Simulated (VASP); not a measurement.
### A slab model of Cr2C(OH)2 MXene monolayer

The cell holds 7 atoms: 2 H, 2 O, 2 Cr and 1 C. Cell: a = 2.970 Å, b = 2.970 Å, c = 24.169 Å, α = 90.0°, β = 90.0°, γ = 120.0°. Vacuum lies along c.

```yaml
method: PBEsol with D3(BJ), spin-polarised from a ferromagnetic start; plane waves and PAW (H, O, Cr, C) (and 1 further level or step)
program: VASP 6.6.1
settings_of_one_run: PAW datasets (H, O, Cr, C), PAW release PBE 64, 12×12×1 k-mesh, ENCUT 520 eV, ISMEAR -1, SIGMA 0.05 eV
notes: The run is spin-polarised, with a total moment of 3.20 μB a cell. Values taken over the cell’s volume include its vacuum.
work_function_of_the_clean_slab: 1.78 eV
polarisability_per_area_of_the_slab_or_monolayer: 0.944 Å
```

The work function is 1.78 eV at both faces. The atom that ends on top (H) moved outwards by 0.10 Å, counted from the mean of all atoms.

Measured cost of this study's runs, whether or not they are used above (VASP, PBEsol+D3(BJ), spin-polarised, Cr2H2CO2, 7 atoms, cutoff 520 eV), all on 2 MPI ranks of AMD EPYC 7R43 (Zen 3), shared host:

| run | k-mesh | runs | wall time |
| --- | --- | --- | --- |
| cell relaxation | 12×12×1 | 1 | 32 min |
| SCF, bands and DOS | 12×12×1 | 1 | 6.9 min |
| SCF | 12×12×1 | 2 | 3.9 min each |
| SCF | 10×10×1 | 1 | 2.5 min |

[Lines on the potential files, build, host, timing and source positions are cut from VASP's logs without a mark.]

[Logs are printed without paths, hosts, clocks, repeated set-up lines and the standing remarks that a program may print on its own settings, such as how far it seeks lower states.]

[Hosts, paths, dates, database ids (printed as entryN), source tags and the programs' standing remarks are cut or masked in the printed files.]

[Runs that stopped without an error message from VASP are left out.]

[In band tables of VASP the shares of atoms and orbitals are scaled to a sum of 1 inside the atoms' spheres.]
